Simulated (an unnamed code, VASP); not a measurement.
**GeCl (Cl-GeGe-Cl chair bilayer, AA) in two plane-wave programs**

Wanted: the spread between two codes on one cell, functional and k mesh. Of the first pair: The structure shown is the start of the unnamed-code relaxation below; VASP solves that cell, so the two are compared at the walk's first step.

Method: plane waves, with VASP 6.6.1 beside it; PBE with D3(BJ), in the unnamed code.

## Step 1: The structure

The cell holds 8 atoms: 4 Cl and 4 Ge. Its edges and angles: a = 3.960 Å, b = 3.960 Å, c = 50.960 Å, α = 90.0°, β = 90.0°, γ = 120.0°. Vacuum lies along c. The height across the vacuum is the one that the program set for its solve, not the one typed.

## Step 2: unnamed code: relaxation, PBE with D3(BJ)

The unnamed code runs on its default PAW (the set named soft_2) files.

The two programs are compared at the cell with which this relaxation starts, whose forces are those of its first step.

input.yaml

```yaml
crystal:
  lattice:
    - [3.96, 0.0, 0.0]
    - [-1.98, 3.429460599, 0.0]
    - [0.0, 0.0, 31.5800000011]
  atoms:
    - { symbol: Cl, position: [0.6666666667, 0.3333333333, 0.2849905003] }
    - { symbol: Ge, position: [0.6666666667, 0.3333333333, 0.3552881571] }
    - { symbol: Ge, position: [0.3333333333, 0.6666666667, 0.380620646] }
    - { symbol: Cl, position: [0.3333333333, 0.6666666667, 0.4509183027] }
    - { symbol: Cl, position: [0.6666666667, 0.3333333333, 0.5490816973] }
    - { symbol: Ge, position: [0.6666666667, 0.3333333333, 0.619379354] }
    - { symbol: Ge, position: [0.3333333333, 0.6666666667, 0.6447118429] }
    - { symbol: Cl, position: [0.3333333333, 0.6666666667, 0.7150094997] }
  periodic: [true, true, false]
kpoints:
  mp_grid: { grid: [9, 9, 1] }
hamiltonian:
  xc: pbe
  dispersion: d3bj
scf:
  occupations: { method: fermi_dirac, width: 0.05 }
relax:
  f_tol: 0.01
  max_steps: 90
  cell: {}
```

Run with:

```
dft run input.yaml --threads 4 --pin off --max-ram 8192MiB --backend cpu --events-out ev --progress --plain --runs-dir out
```

Numbers of over 12 decimals in the logs are rounded to 6 here.

Output:

```text
Warning: crystal.periodic: the lattice vector that does not repeat stood 0.000° off the slab's normal, 31.580 Å along it as the deck builds it. The run solves the slab on a vector along the normal, 50.960 Å long, with every atom where it was (on the deck's vector they left 18.00 Å outside them, and the widest stretch free of ions among them is 3.10 Å). A fractional position that the run reports is one of the run's ce [...]
crystal.periodic: the lattice vector that does not repeat stood 0.000° off the slab's normal, 31.580 Å along it as the deck builds it. The run solves the slab on a vector along the normal, 50.960 Å long, with every atom where it was (on the deck's vector they left 18.00 Å outside them, and the widest stretch free of ions among them is 3.10 Å). A fractional position that the run reports is one of the run's cell, which [...]
Engine: dft, x86_64-unknown-linux-gnu
Pseudopotentials: kind: paw
Pseudopotential: Cl, paw, valence charge 7, recommended cutoff 420 eV (normal), Cl.paw
Pseudopotential: Ge, paw, valence charge 14, recommended cutoff 420 eV (normal), Ge.paw
Functional definition: PBE
  parameter kappa = 0.804
  parameter beta = 0.066725
  exchange = pbe_x(kappa = kappa, mu = beta*pi^2/3)
  correlation = pbe_c(beta = beta)
Crystal: 8 atoms, lattice volume = 692.071 Å³
Basis set: ecut = 420 eV, 13683 PW (Γ), exchange–correlation on 54×54×720 points (8 copies of the dense FFT grid, shifted against one another)
Bands: 51, of which v1, the nominal top of the filled ones, is band 42 counted from 1 (41 counted from 0)
Symmetry: 12 space group operations
Space group: P-3m1 (ITA 164), of the structure as read, at distance tolerance 8.8e-5 Å
k-points: 12 of 81
Non-local potential: Cl, projectors of the file, l = 0: 2, l = 1: 2, l = 2: 2
Non-local potential: Ge, projectors of the file, l = 0: 2, l = 1: 2, l = 2: 3, l = 3: 1
PAW form: soft (Blöchl's): semilocal exchange-correlation on the pseudo side does not see the compensation charge
PAW one-centre angular grid: Cl, 110 points (default); XC on 64 Gauss nodes
PAW one-centre angular grid: Ge, 590 points (default); XC on 64 Gauss nodes
Initial density: superposition of atomic densities (neutral atoms: chi_scale 0, normalization atom), corrected by the library's trained network
[...]
iter 1 solved again at ethr=5.99e-6 eV; its pass at ethr=3.10e-3 eV (dr2=5.03e-3 eV) is discarded
SCF iter   1: F=—  HF=-21503.673646 eV  |F-HF|=—  |Δ(HF+E_count)|=         —  Δρ=1.15e-3  dr2=5.29e-3  ethr=5.99e-6  ⟨swp⟩=3.1  Hψ=2983  notcnv=0
preconditioner: auto → LDOS  [insulator: Δε(μ)=0.155 eV  Ē_g=10.054 eV  σ=0.050 eV  W_gap=0.63  n_scr=96 (ndim 8)  ℏωp=8.9 eV  f_vac=0.693  D(μ)=0.36/eV (n_scr^D=4)  ε∞_Penn≈1.8  β→1.0]
SCF iter   2: F=—  HF=-21503.674648 eV  |F-HF|=—  |Δ(HF+E_count)|=   1.00e-3  Δρ=5.36e-4  dr2=7.05e-3  ethr=5.99e-6  ⟨swp⟩=2.8  Hψ=1077  notcnv=0
SCF iter   3: F=—  HF=-21503.673632 eV  |F-HF|=—  |Δ(HF+E_count)|=   1.02e-3  Δρ=2.68e-4  dr2=2.78e-3  ethr=5.99e-6  ⟨swp⟩=2.7  Hψ=872  notcnv=0
SCF iter   4: F=—  HF=-21503.673243 eV  |F-HF|=—  |Δ(HF+E_count)|=   3.89e-4  Δρ=9.60e-5  dr2=1.90e-4  ethr=3.31e-6  ⟨swp⟩=2.0  Hψ=750  notcnv=0
SCF iter   5: F=—  HF=-21503.673191 eV  |F-HF|=—  |Δ(HF+E_count)|=   5.18e-5  Δρ=1.99e-5  dr2=1.10e-5  ethr=2.27e-7  ⟨swp⟩=2.7  Hψ=902  notcnv=0
SCF iter   6: F=—  HF=-21503.673117 eV  |F-HF|=—  |Δ(HF+E_count)|=   7.37e-5  Δρ=6.04e-6  dr2=5.47e-7  ethr=1.30e-8  ⟨swp⟩=2.3  Hψ=903  notcnv=0
SCF iter   7: F=—  HF=-21503.673117 eV  |F-HF|=—  |Δ(HF+E_count)|=   4.12e-8  Δρ=1.49e-6  dr2=1.22e-8  ethr=6.51e-10  ⟨swp⟩=3.2  Hψ=1222  notcnv=0
SCF iter   8: F=-21503.673117 eV  HF=-21503.673117 eV  |F-HF|=2.73e-10  |Δ(HF+E_count)|=   3.02e-8  Δρ=5.22e-7  dr2=4.02e-9  ethr=1.33e-11  ⟨swp⟩=6.0  Hψ=2608  notcnv=0
SCF 5 converged in 8 iterations: F = -21503.673117 eV  dr2 = 4.02e-9
relax step   5: F+E_penalty+E_count = -21503.67311722 eV  Δ(F+E_penalty+E_count) = -3.738e-4 eV  max|allowed force component| = 1.000e-2 eV/Å  Δτ_max = 0.0228 Å  P = -0.008 N/m  Ω = 758.144 Å³  energy of the carried Pulay correction = -1.694e-3 eV  fix = [c, alpha, beta]  reactions: c -0.000 N/m  (8 SCF iters, dr2 threshold 1.11e-8 eV, accepted)
[...]
relax step   6: F+E_penalty+E_count = -21503.67313564 eV  Δ(F+E_penalty+E_count) = -1.842e-5 eV  max|allowed force component| = 8.760e-3 eV/Å  Δτ_max = 0.0031 Å  P = +0.002 N/m  Ω = 757.775 Å³  energy of the carried Pulay correction = -1.685e-3 eV  fix = [c, alpha, beta]  reactions: c +0.000 N/m  (6 SCF iters, dr2 threshold 6.25e-9 eV, accepted)
[...]
relax step   7: F+E_penalty+E_count = -21503.67583344 eV  Δ(F+E_penalty+E_count) = -2.698e-3 eV  max|allowed force component| = 8.741e-3 eV/Å  Δτ_max = 0.0000 Å  P = +0.041 N/m  Ω = 757.775 Å³  fix = [c, alpha, beta]  reactions: c +0.000 N/m  stress off target by 4.12e-2 N/m on what of the cell is left free  SCF on the basis re-selected at this cell (its energy is not comparable with the rows above)  (10 SCF iters)
basis re-selected at this cell: Δ(F+E_penalty+E_count) = -2.698e-3 eV, ΔP = +0.040 N/m vs the last step (what re-selecting the basis moved, of the pressure what is left beyond the Pulay correction that the steps carried, after the strain that the cell walked since its last selection, with what the two solves' SCF thresholds leave and, on support functions, any second-order correction that the steps lacked; it is no measure of the basis error at this ecutwfc). The dense FFT grid was sized anew with the basis: this SCF ran on 30×30×360 points, the steps before it on 27×27×360, so part of this shift can come from that change (see relax.cell in the input reference). [rest of the remark cut]
SCF converged after 10 iterations
Free energy (F): -21503.675833 eV
Harris-Foulkes:  -21503.675833 eV  (|F-HF|=5.46e-11)
Internal energy: -21503.672746 eV  (E = F + TS)
E sigma→0 (E₀):  -21503.674290 eV
Entropy (-TS):   -0.003088 eV (-0.386 meV/atom)
Fermi energy:    -6.055747 eV
--- Per-component energies (eV) ---
  E_band       = -1761.339511
  E_kinetic    = 1084.671365
  E_local      = -352535.005458  (includes V_loc(G=0)·N_el)
  E_nonlocal   = 1788.472556
  E_hartree    = 174939.845377
  E_xc         = -727.206471
  E_vxc        = -741.474043  (∫ρ·V_xc dr)
  E_paw        = -10715.961632  (= ΣΔE_a)
  E_vpaw       = -1237.696332  (= ΣTr[D̂ρ^β])
  E_aug_tail   = 0.001641  (compensation charges beyond the density's cutoff)
  E_ewald      = 164662.856815
  E_disp       = -1.346939  (pairwise vdW)
  E_smearing   = -0.003088  (= −TS)
  E_closure    = 0.000000  (closes the sum)
  Σ components = -21503.675833   (vs F -21503.675833, Δ=0.00e0)
--- Forces (eV/Å), atoms counted from 1 ---
  atom   1  Cl     0.00000000    -0.00000000    -0.00537860
  atom   2  Ge     0.00000000    -0.00000000     0.00627097
  atom   3  Ge    -0.00000000     0.00000000    -0.00874133
  atom   4  Cl     0.00000000     0.00000000     0.00706773
  atom   5  Cl    -0.00000000    -0.00000000    -0.00706773
  atom   6  Ge     0.00000000    -0.00000000     0.00874133
  atom   7  Ge    -0.00000000     0.00000000    -0.00627097
  atom   8  Cl     0.00000000     0.00000000     0.00537860
  max |Σ_I F_I| component: 2.60e-18 eV/Å
--- 2D stress c σ (N/m, compression-positive) ---
        0.041192      -0.000000       0.000000
       -0.000000       0.041192      -0.000000
        0.000000      -0.000000       0.000000
  P = ½ c Tr σ = 0.0412 N/m
--- Relaxed structure (6 steps of the walk, 6 accepted, 1 SCFs on fresh bases) ---
  F+E_penalty+E_count = -21503.67583344 eV   max|allowed force component| = 8.741e-3 eV/Å   (the final SCF, on the basis selected at the relaxed cell)
  cell:  # Å, volume = 757.7747 Å³
    - [4.143716, 0, 0]
    - [-2.071858, 3.588564, 0]
    - [0, 0, 50.960000]
  atoms:
    - { symbol: Cl, position: [0.666667, 0.333333, 0.183315] }
    - { symbol: Ge, position: [0.666667, 0.333333, 0.226062] }
    - { symbol: Ge, position: [0.333333, 0.666667, 0.239663] }
    - { symbol: Cl, position: [0.333333, 0.666667, 0.282401] }
    - { symbol: Cl, position: [0.666667, 0.333333, 0.337301] }
    - { symbol: Ge, position: [0.666667, 0.333333, 0.380039] }
    - { symbol: Ge, position: [0.333333, 0.666667, 0.393640] }
    - { symbol: Cl, position: [0.333333, 0.666667, 0.436387] }
```

It took 35 s on 4 threads of Intel Xeon Platinum 8488C (Sapphire Rapids), shared host; peak memory 1.5 GiB.

## Step 3: VASP: single point, PBE with D3(BJ), start cell, pair 1

The same cell, functional, mesh and smearing now go to VASP, with its own data sets.

Lines of VASP's logs that name or quote its potential files are left out.

INCAR

```
SYSTEM = GeCl
PREC = Accurate
ENCUT = 410
EDIFF = 1E-06
NELM = 120
ISMEAR = -1
SIGMA = 0.05
LREAL = .FALSE.
ALGO = Normal
GGA = PE
IVDW = 12
NBANDS = 52
LORBIT = 11
LWAVE = .FALSE.
LCHARG = .FALSE.
ISIF = 2
LDIPOL = .TRUE.
IDIPOL = 3
DIPOL = 0.5 0.5 0.31
LVHAR = .TRUE.
LASPH = .TRUE.
GGA_COMPAT = .FALSE.
EFERMI = MIDGAP
NELMDL = -8
KPAR = 2
```

POSCAR

```
GeCl
1.0
    3.9600000000      0.0000000000      0.0000000000
   -1.9800000000      3.4294610000      0.0000000000
    0.0000000000      0.0000000000     50.9600000000
Cl Ge
4 4
Direct
    0.6666665208      0.3333333332      0.1766091052
    0.3333331874      0.6666666666      0.2794348509
    0.6666665208      0.3333333332      0.3402668760
    0.3333331874      0.6666666666      0.4430926217
    0.6666665208      0.3333333332      0.2201726845
    0.3333331874      0.6666666666      0.2358712716
    0.6666665208      0.3333333332      0.3838304553
    0.3333331874      0.6666666666      0.3995290424
```

KPOINTS

```
Automatic mesh
0
Gamma
9 9 1
0 0 0
```

Potentials, in the order of the species: Cl and Ge_d (PBE family, release 64).

Run with:

```
mpirun -np 2 vasp_std
```

Output:

```text
[banner, memory and clock lines left out]
running    2 mpi-ranks, on    1 nodes
 distrk:  each k-point on    1 cores,    2 groups
 distr:  one band on    1 cores,    1 groups

 POSCAR found type information on POSCAR ClGe
 POSCAR found :  2 types and       8 ions
 LDA part: xc-table for (Slater+PW92), standard interpolation
|                                                                             |
|           W    W    AA    RRRRR   N    N  II  N    N   GGGG   !!!           |
|           W    W   A  A   R    R  NN   N  II  NN   N  G    G  !!!           |
|           W    W  A    A  R    R  N N  N  II  N N  N  G       !!!           |
|           W WW W  AAAAAA  RRRRR   N  N N  II  N  N N  G  GGG   !            |
|           WW  WW  A    A  R   R   N   NN  II  N   NN  G    G                |
|           W    W  A    A  R    R  N    N  II  N    N   GGGG   !!!           |
|                                                                             |
|     One of the lattice vectors is very long (>50 A), but AMIN is rather     |
|     large. This can spoil convergence since charge sloshing might occur     |
|     along the long lattice vector. If problems with convergence are         |
|     observed, try to decrease AMIN to a smaller value (e.g. 0.01).          |
|     Note: This warning only applies if the self-consistency cycle is        |
|     used.                                                                   |
|                                                                             |

 POSCAR, INCAR and KPOINTS ok, starting setup
 FFT: planning ... GRIDC
 FFT: planning ... GRID_SOFT
 FFT: planning ... GRID
 WAVECAR not read
 entering main loop
       N       E                     dE             d eps       ncg     rms          rms(c)
DAV:   1     0.772401145176E+03    0.77240E+03   -0.34664E+04  1468   0.163E+03
DAV:   2     0.112941904926E+03   -0.65946E+03   -0.64112E+03  1668   0.377E+02
DAV:   3    -0.216974334035E+02   -0.13464E+03   -0.13275E+03  1696   0.170E+02
DAV:   4    -0.297449795471E+02   -0.80475E+01   -0.79555E+01  1488   0.519E+01
DAV:   5    -0.300576836722E+02   -0.31270E+00   -0.31223E+00  1760   0.104E+01
DAV:   6    -0.300674430325E+02   -0.97594E-02   -0.97570E-02  1796   0.155E+00
DAV:   7    -0.300678147266E+02   -0.37169E-03   -0.37168E-03  1848   0.277E-01
DAV:   8    -0.300678282432E+02   -0.13517E-04   -0.13516E-04  1828   0.515E-02    0.105E+01
DAV:   9    -0.294867316005E+02    0.58110E+00   -0.71935E-01  1732   0.579E+00    0.730E+00
DAV:  10    -0.294425071305E+02    0.44224E-01   -0.86125E-01  1880   0.475E+00    0.117E+00
DAV:  11    -0.294138264956E+02    0.28681E-01   -0.17341E-01  1704   0.402E+00    0.523E-01
DAV:  12    -0.294166531095E+02   -0.28266E-02   -0.26830E-02  1340   0.266E+00    0.173E-01
DAV:  13    -0.294167194539E+02   -0.66344E-04   -0.25634E-03  1816   0.125E+00    0.969E-02
DAV:  14    -0.294172091066E+02   -0.48965E-03   -0.14100E-03  1552   0.245E-01    0.467E-02
[...]
DAV:  18    -0.294176833985E+02   -0.55669E-04   -0.28467E-06  1116   0.509E-02    0.226E-03
DAV:  19    -0.294177217610E+02   -0.38362E-04   -0.91211E-07   988   0.263E-02    0.177E-03
DAV:  20    -0.294177661843E+02   -0.44423E-04   -0.92641E-07   992   0.946E-03    0.171E-03
DAV:  21    -0.294178009508E+02   -0.34767E-04   -0.66109E-07   956   0.848E-03    0.954E-04
DAV:  22    -0.294178259253E+02   -0.24975E-04   -0.70708E-07   984   0.133E-02    0.989E-04
DAV:  23    -0.294178320667E+02   -0.61414E-05   -0.19563E-07   956   0.102E-02    0.552E-04
DAV:  24    -0.294178352122E+02   -0.31455E-05   -0.96933E-08   868   0.605E-03    0.311E-04
DAV:  25    -0.294178359892E+02   -0.77707E-06   -0.70467E-08   780   0.317E-03
   1 F= -.30858587E+02 E0= -.30858583E+02  d E =-.695636E-05
```

(Continued in part 2 of 2.)

[Lines on the potential files, build, host, timing and source positions are cut from VASP's logs without a mark.]

[Logs are printed without paths, hosts, clocks, repeated set-up lines and the standing remarks that a program may print on its own settings, such as how far it seeks lower states.]

[Hosts, paths, dates, database ids (printed as entryN), source tags and the programs' standing remarks are cut or masked in the printed files.]

[VASP runs that did not converge can be left out without a line of their own.]
